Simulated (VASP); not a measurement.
Level of theory: RPBE GGA, VASP's PBE PAW potentials (set 64) (plane waves; VASP).

VASP input:

### POSCAR
```
MoSe2
1
    1.6918124147    -2.9303055050     0.0000000000
    1.6918124147     2.9303055050     0.0000000000
    0.0000000000     0.0000000000    17.0728522670
Mo Se
2 4
Direct
  0.3333330000   0.6666670000   0.2500000000
  0.6666670000   0.3333330000   0.7500000000
  0.3333330000   0.6666670000   0.8489331252
  0.6666670000   0.3333330000   0.3489331252
  0.6666670000   0.3333330000   0.1510668748
  0.3333330000   0.6666670000   0.6510668748
```

**INCAR**
```
SYSTEM = MoSe2
PREC = Accurate
ENCUT = 520
EDIFF = 1E-7
NELM = 100
ALGO = Normal
LREAL = .FALSE.
LASPH = .TRUE.
ISMEAR = 0
SIGMA = 0.05
GGA = RP
LMAXMIX = 4
LWAVE = .FALSE.
LCHARG = .FALSE.
ISIF = 4
IBRION = 2
NSW = 30
EDIFFG = -0.01
```

**KPOINTS**
```
Automatic mesh
0
Gamma
8 8 2
0 0 0
```

POTCAR, in this order: Mo_sv Se (PBE.64 set). Program: vasp_std.

The resulting files:

File OUTCAR:
```
 ion  position               nearest neighbor table
   1  0.333  0.667  0.250-   4 2.58   5 2.58   4 2.58   5 2.58   4 2.58   5 2.58
   2  0.667  0.333  0.750-   3 2.58   6 2.58   3 2.58   6 2.58   3 2.58   6 2.58
   3  0.333  0.667  0.849-   2 2.58   2 2.58   2 2.58
   4  0.667  0.333  0.349-   1 2.58   1 2.58   1 2.58
   5  0.667  0.333  0.151-   1 2.58   1 2.58   1 2.58
   6  0.333  0.667  0.651-   2 2.58   2 2.58   2 2.58
  LATTYP: Found a hexagonal cell.
 ALAT       =     3.3836252155
 C/A-ratio  =     5.0457279337
 Subroutine PRICEL returns:
 Original cell was already a primitive cell.
 Subroutine GETGRP returns: Found 24 space group operations
The static configuration has the point symmetry D_3d.
 The point group associated with its full space group is D_6h.
The dynamic configuration has the point symmetry D_3d.
 Subroutine INISYM returns: Found 24 space group operations
 Subroutine IBZKPT returns following result:
 Found     20 irreducible k-points:

 Following reciprocal coordinates:
            Coordinates               Weight
  0.000000  0.000000  0.000000      1.000000
  0.125000  0.000000  0.000000      6.000000
  0.250000  0.000000  0.000000      6.000000
  0.375000 -0.000000  0.000000      6.000000
  0.500000  0.000000  0.000000      3.000000
  0.125000  0.125000  0.000000      6.000000
  0.250000  0.125000  0.000000     12.000000
  0.375000  0.125000  0.000000     12.000000
  0.250000  0.250000  0.000000      6.000000
  0.375000  0.250000  0.000000      6.000000
  0.000000  0.000000  0.500000      1.000000
  0.125000  0.000000  0.500000      6.000000
  0.250000  0.000000  0.500000      6.000000
  0.375000 -0.000000  0.500000      6.000000
  0.500000  0.000000  0.500000      3.000000
  0.125000  0.125000  0.500000      6.000000
  0.250000  0.125000  0.500000     12.000000
  0.375000  0.125000  0.500000     12.000000
  0.250000  0.250000  0.500000      6.000000
  0.375000  0.250000  0.500000      6.000000
   k-points           NKPTS =     20   k-points in BZ     NKDIM =     20   number of bands    NBANDS=     31
   number of dos      NEDOS =    301   number of ions     NIONS =      6
   total plane-waves  NPLWV = 100352
   dimension x,y,z NGX =    28 NGY =   28 NGZ =  128
   dimension x,y,z NGXF=    56 NGYF=   56 NGZF=  256
   ions per type =               2   4
   PREC   = accura    normal or accurate (medium, high low for compatibility)
   ISTART =      0    job   : 0-new  1-cont  2-samecut
   ICHARG =      2    charge: 1-file 2-atom 10-const
   ISPIN  =      1    spin polarized calculation?
   LNONCOLLINEAR =      F non collinear calculations
   LSORBIT =      F    spin-orbit coupling
   INIWAV =      1    electr: 0-lowe 1-rand  2-diag
   ENCUT  =  520.0 eV  38.22 Ry    6.18 a.u.   6.29  6.29 31.74*2*pi/ulx,y,z
   NELM   =    100;   NELMIN=  2; NELMDL= -5     # of ELM steps
   EDIFF  = 0.1E-06   stopping-criterion for ELM
   LREAL  =      F    real-space projection
   NLSPLINE    = F    spline interpolate recip. space projectors
   LMAXMIX     =    4 max onsite mixed and CHGCAR
   VOSKOWN=      0    Vosko Wilk Nusair interpolation
   EDIFFG = -.1E-01   stopping-criterion for IOM
   NSW    =     30    number of steps for IOM
   NBLOCK =      1;   KBLOCK =     30    inner block; outer block
   IBRION =      2    ionic relax: 0-MD 1-quasi-New 2-CG
   NFREE  =      1    steps in history (QN), initial steepest desc. (CG)
   ISIF   =      4    stress and relaxation
   ISYM   =      2    0-nonsym 1-usesym 2-fastsym
   TEIN   =    0.0    initial temperature
   TEBEG  =    0.0;   TEEND  =   0.0 temperature during run
   SMASS  =  -3.00    Nose mass-parameter (am)
   PSTRESS=    0.0 pullay stress
   NELECT =      52.0000    total number of electrons
   EFERMI =   0.00;   METHOD = LEGACY
...
```

**OSZICAR**
```
...
DAV:   5    -0.396839536206E+02   -0.20969E-01   -0.20961E-01  1696   0.176E+00    0.214E+01
DAV:   6    -0.385363325747E+02    0.11476E+01   -0.21870E+01  1386   0.224E+01    0.768E+00
DAV:   7    -0.379011569892E+02    0.63518E+00   -0.12983E+01  1444   0.159E+01    0.606E+00
DAV:   8    -0.375342921462E+02    0.36686E+00   -0.16723E+00  1620   0.653E+00    0.143E+00
DAV:   9    -0.375319934913E+02    0.22987E-02   -0.16880E-01  1675   0.196E+00    0.906E-01
DAV:  10    -0.375247321089E+02    0.72614E-02   -0.38495E-02  1719   0.105E+00    0.171E-01
DAV:  11    -0.375238727911E+02    0.85932E-03   -0.25368E-03  1506   0.285E-01    0.575E-02
DAV:  12    -0.375234661200E+02    0.40667E-03   -0.11680E-03  1509   0.195E-01    0.383E-02
DAV:  13    -0.375233364031E+02    0.12972E-03   -0.27481E-04  1547   0.773E-02    0.121E-02
DAV:  14    -0.375233299761E+02    0.64269E-05   -0.37152E-05  1690   0.323E-02    0.459E-03
DAV:  15    -0.375233291493E+02    0.82682E-06   -0.17644E-06  1408   0.649E-03    0.346E-03
DAV:  16    -0.375233291860E+02   -0.36688E-07   -0.10763E-06  1442   0.595E-03    0.534E-04
DAV:  17    -0.375233291179E+02    0.68046E-07   -0.44176E-08  1041   0.108E-03
   1 F= -.37523329E+02 E0= -.37523329E+02  d E =-.375233E+02
       N       E                     dE             d eps       ncg     rms          rms(c)
DAV:   1    -0.375418288972E+02   -0.18500E-01   -0.14710E+00  1254   0.565E+00    0.886E-01
DAV:   2    -0.375448865806E+02   -0.30577E-02   -0.82297E-02  1436   0.113E+00    0.354E-01
DAV:   3    -0.375441722176E+02    0.71436E-03   -0.75812E-03  1636   0.457E-01    0.288E-01
DAV:   4    -0.375437251969E+02    0.44702E-03   -0.19466E-03  1594   0.212E-01    0.137E-01
DAV:   5    -0.375436247751E+02    0.10042E-03   -0.35309E-04  1486   0.916E-02    0.286E-02
DAV:   6    -0.375435809254E+02    0.43850E-04   -0.74744E-05  1568   0.401E-02    0.958E-03
DAV:   7    -0.375435709103E+02    0.10015E-04   -0.13477E-05  1470   0.128E-02    0.358E-03
DAV:   8    -0.375435678471E+02    0.30631E-05   -0.45790E-06  1433   0.932E-03    0.933E-04
DAV:   9    -0.375435675724E+02    0.27470E-06   -0.57124E-07  1373   0.311E-03    0.355E-04
DAV:  10    -0.375435675689E+02    0.35307E-08   -0.33514E-08   979   0.108E-03
   2 F= -.37543568E+02 E0= -.37543568E+02  d E =-.202385E-01
       N       E                     dE             d eps       ncg     rms          rms(c)
DAV:   1    -0.375437777146E+02   -0.21014E-03   -0.20354E-02  1324   0.666E-01    0.103E-01
DAV:   2    -0.375438195111E+02   -0.41796E-04   -0.11354E-03  1458   0.133E-01    0.431E-02
DAV:   3    -0.375438127747E+02    0.67364E-05   -0.11711E-04  1675   0.561E-02    0.348E-02
DAV:   4    -0.375438062397E+02    0.65350E-05   -0.30097E-05  1586   0.262E-02    0.161E-02
DAV:   5    -0.375438061527E+02    0.86953E-07   -0.45215E-06  1471   0.103E-02    0.322E-03
DAV:   6    -0.375438055232E+02    0.62958E-06   -0.94793E-07  1446   0.450E-03    0.106E-03
DAV:   7    -0.375438055038E+02    0.19373E-07   -0.16199E-07  1148   0.174E-03
   3 F= -.37543806E+02 E0= -.37543806E+02  d E =-.204764E-01
       N       E                     dE             d eps       ncg     rms          rms(c)
DAV:   1    -0.375874802398E+02   -0.43675E-01   -0.19925E+00  1240   0.871E+00    0.120E+00
DAV:   2    -0.375638558711E+02    0.23624E-01   -0.12919E-01  1370   0.199E+00    0.590E-01
DAV:   3    -0.375578449556E+02    0.60109E-02   -0.19144E-02  1549   0.773E-01    0.232E-01
DAV:   4    -0.375556574093E+02    0.21875E-02   -0.79019E-03  1529   0.416E-01    0.133E-01
DAV:   5    -0.375550401892E+02    0.61722E-03   -0.14208E-03  1573   0.173E-01    0.370E-02
DAV:   6    -0.375548070666E+02    0.23312E-03   -0.35927E-04  1438   0.769E-02    0.149E-02
DAV:   7    -0.375547379690E+02    0.69098E-04   -0.93688E-05  1571   0.386E-02    0.598E-03
DAV:   8    -0.375547286464E+02    0.93226E-05   -0.10973E-05  1519   0.171E-02    0.386E-03
DAV:   9    -0.375547267265E+02    0.19199E-05   -0.29663E-06  1339   0.810E-03    0.115E-03
DAV:  10    -0.375547266190E+02    0.10740E-06   -0.20848E-07  1204   0.242E-03    0.613E-04
DAV:  11    -0.375547265570E+02    0.62095E-07   -0.33686E-08   914   0.117E-03
   4 F= -.37554727E+02 E0= -.37554727E+02  d E =-.109211E-01
       N       E                     dE             d eps       ncg     rms          rms(c)
DAV:   1    -0.376679059880E+02   -0.11318E+00   -0.63564E+00  1240   0.156E+01    0.218E+00
DAV:   2    -0.375928035578E+02    0.75102E-01   -0.42415E-01  1410   0.360E+00    0.108E+00
DAV:   3    -0.375734333847E+02    0.19370E-01   -0.66232E-02  1542   0.142E+00    0.425E-01
DAV:   4    -0.375661588707E+02    0.72745E-02   -0.25986E-02  1568   0.757E-01    0.251E-01
DAV:   5    -0.375641528000E+02    0.20061E-02   -0.48183E-03  1539   0.319E-01    0.674E-02
DAV:   6    -0.375633994544E+02    0.75335E-03   -0.11294E-03  1423   0.139E-01    0.277E-02
DAV:   7    -0.375631337860E+02    0.26567E-03   -0.35411E-04  1534   0.759E-02    0.114E-02
DAV:   8    -0.375630965689E+02    0.37217E-04   -0.41914E-05  1528   0.325E-02    0.711E-03
DAV:   9    -0.375630878497E+02    0.87191E-05   -0.13440E-05  1514   0.159E-02    0.220E-03
DAV:  10    -0.375630874972E+02    0.35251E-06   -0.90050E-07  1508   0.458E-03    0.128E-03
DAV:  11    -0.375630873895E+02    0.10775E-06   -0.96499E-08  1018   0.180E-03    0.522E-04
DAV:  12    -0.375630873447E+02    0.44781E-07   -0.30064E-08   900   0.881E-04
   5 F= -.37563087E+02 E0= -.37563087E+02  d E =-.192818E-01
       N       E                     dE             d eps       ncg     rms          rms(c)
DAV:   1    -0.375637915160E+02   -0.70413E-03   -0.40307E-02  1254   0.124E+00    0.169E-01
DAV:   2    -0.375633221179E+02    0.46940E-03   -0.26052E-03  1382   0.281E-01    0.835E-02
DAV:   3    -0.375631999980E+02    0.12212E-03   -0.35730E-04  1570   0.107E-01    0.329E-02
DAV:   4    -0.375631568411E+02    0.43157E-04   -0.15547E-04  1505   0.587E-02    0.185E-02
DAV:   5    -0.375631418674E+02    0.14974E-04   -0.28746E-05  1532   0.238E-02    0.510E-03
DAV:   6    -0.375631360910E+02    0.57764E-05   -0.81175E-06  1402   0.103E-02    0.220E-03
DAV:   7    -0.375631341718E+02    0.19191E-05   -0.22396E-06  1432   0.513E-03    0.923E-04
DAV:   8    -0.375631337828E+02    0.38905E-06   -0.28166E-07  1250   0.240E-03    0.490E-04
DAV:   9    -0.375631336854E+02    0.97422E-07   -0.79033E-08  1069   0.123E-03
   6 F= -.37563134E+02 E0= -.37563134E+02  d E =-.193282E-01
       N       E                     dE             d eps       ncg     rms          rms(c)
DAV:   1    -0.375631661697E+02   -0.32387E-04   -0.98196E-03  1282   0.511E-01    0.768E-02
DAV:   2    -0.375631641680E+02    0.20017E-05   -0.61178E-04  1409   0.103E-01    0.334E-02
DAV:   3    -0.375631532107E+02    0.10957E-04   -0.99888E-05  1613   0.518E-02    0.283E-02
DAV:   4    -0.375631461073E+02    0.71034E-05   -0.21572E-05  1572   0.223E-02    0.131E-02
DAV:   5    -0.375631440209E+02    0.20864E-05   -0.38882E-06  1514   0.890E-03    0.310E-03
DAV:   6    -0.375631434427E+02    0.57813E-06   -0.79536E-07  1380   0.410E-03    0.897E-04
DAV:   7    -0.375631431046E+02    0.33816E-06   -0.21982E-07  1186   0.176E-03    0.327E-04
DAV:   8    -0.375631430074E+02    0.97219E-07   -0.65347E-08  1019   0.918E-04
   7 F= -.37563143E+02 E0= -.37563143E+02  d E =-.932201E-05
       N       E                     dE             d eps       ncg     rms          rms(c)
DAV:   1    -0.375631702220E+02   -0.27117E-04   -0.21762E-03  1282   0.241E-01    0.361E-02
DAV:   2    -0.375631709994E+02   -0.77749E-06   -0.13516E-04  1409   0.486E-02    0.157E-02
DAV:   3    -0.375631700107E+02    0.98874E-06   -0.21730E-05  1619   0.242E-02    0.133E-02
DAV:   4    -0.375631688302E+02    0.11805E-05   -0.47370E-06  1557   0.104E-02    0.619E-03
DAV:   5    -0.375631688943E+02   -0.64102E-07   -0.86020E-07  1360   0.418E-03
   8 F= -.37563169E+02 E0= -.37563169E+02  d E =-.352089E-04
```

### OUTCAR
```
------------------------ aborting loop because EDIFF is reached ----------------------------------------
  FORCE on cell =-STRESS in cart. coord.  units (eV):
  Direction    XX          YY          ZZ          XY          YZ          ZX
  --------------------------------------------------------------------------------------
  Total       -0.0023468     -0.0023468      0.0009765      0.0000000     -0.0000000      0.0000000
  in kB       -0.0222114     -0.0222114      0.0092419      0.0000000     -0.0000000      0.0000000
  external PRESSURE =      -0.0117270 kB  Pullay stress =       0.0000000 kB
  volume of cell :      169.28
      direct lattice vectors                 reciprocal lattice vectors
     1.675309895 -2.901722225  0.000000000     0.298452245 -0.172311462  0.000000000
     1.675309895  2.901722225 -0.000000000     0.298452245  0.172311462  0.000000000
    -0.000000000  0.000000000 17.410859104    -0.000000000  0.000000000  0.057435420
  FREE ENERGIE OF THE ION-ELECTRON SYSTEM (eV)
  ---------------------------------------------------
  free  energy   TOTEN  =       -37.5631688943 eV

  energy  without entropy=      -37.5631688943  energy(sigma->0) =      -37.56316889

 reached required accuracy - stopping structural energy minimisation
```
(Selected blocks of OUTCAR.)

CONTCAR:
```
MoSe2
   1.00000000000000
     1.6753098954239400   -2.9017222250580055    0.0000000000000000
     1.6753098954239400    2.9017222250580055   -0.0000000000000000
    -0.0000000000000000    0.0000000000000000   17.4108591036596891
  Mo              Se
     2     4
Direct
     0.3333330000000032    0.6666669999999968    0.2500000000000000
     0.6666669999999968    0.3333330000000032    0.7500000000000000
     0.3333330000000032    0.6666669999999968    0.8459965138812769
     0.6666669999999968    0.3333330000000032    0.3459965138812768
     0.6666669999999968    0.3333330000000032    0.1540034861187231
     0.3333330000000032    0.6666669999999968    0.6540034861187231
```

Without a dispersion term in the relaxation, distances and binding between the weakly bound layers, chains or molecules are unreliable, and so is what depends on them.

The compound is MoSe2 in the 2H layered structure. This cell is one point of a volume scan, at 1.03 of the reference volume. Symmetry was kept, so distortions that lower it aren't found.
